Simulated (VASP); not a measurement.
The cell holds one PbTe (rock salt) (100) slab, with vacuum along c, ions free to move until forces fall under 0.03 eV/Å, no reconstruction beyond this cell, dipole correction on. Ionisation potential and electron affinity count from the cell's own band edges, surface states included.

Given:

```
CELL_PARAMETERS angstrom
      4.64411     0.00000     0.00000
      0.00000     4.64411     0.00000
      0.00000     0.00000    34.95349
ATOMIC_POSITIONS crystal
  Te 0.00000 0.50000 0.35878
  Te 0.50000 0.00000 0.26413
  Te 0.00000 0.50000 0.54739
  Te 0.50000 0.00000 0.45261
  Te 0.00000 0.50000 0.73587
  Te 0.50000 0.00000 0.64122
  Pb 0.00000 0.50000 0.27078
  Pb 0.50000 0.00000 0.35375
  Pb 0.00000 0.50000 0.45644
  Pb 0.50000 0.00000 0.54356
  Pb 0.00000 0.50000 0.64625
  Pb 0.50000 0.00000 0.72922
```

Calculation: PBE GGA, VASP's PBE PAW potentials (set 64) (plane waves; VASP). Settings: 400 eV cut-off, 5×5×1 Γ-centred mesh, Gaussian smearing of 0.050 eV, potentials Te Pb_d.

Slab and bulk use different k-meshes, so the surface energy is good to a few per cent at best.

Q: Predict its surface energy, ionisation potential, electron affinity.

A: 
```yaml
surface_energy: 0.15 J/m²
ionisation_potential: 4.74 eV
electron_affinity: 3.57 eV
```

The cell is a thin slab with vacuum, built from PbTe (rock salt): (100) face.
